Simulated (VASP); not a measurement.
Four VASP jobs (plane waves, PAW):

A. NaH (rock salt), 2 atoms, PBE, static run, 520 eV, 9×9×9 Γ-centred mesh
B. SrTe (rock salt), 2 atoms, revTPSS, static run, 520 eV, 7×7×7 Γ-centred mesh
C. YN (relaxed from the CsCl type structure, space group Pm-3m), 2 atoms, PBEsol, static run, 520 eV, 14×14×14 Γ-centred mesh
D. BaSnO3 (cubic perovskite), 5 atoms, r2SCAN, optics run with many empty bands, 520 eV, 10×10×10 Γ-centred mesh

The timings are rough (shared machines, no repeats); factors under 2 mean little.

Order them by core time, cheapest first.

A (5 core-seconds), C (20 core-seconds), B (60 core-seconds), D (7 core-minutes)
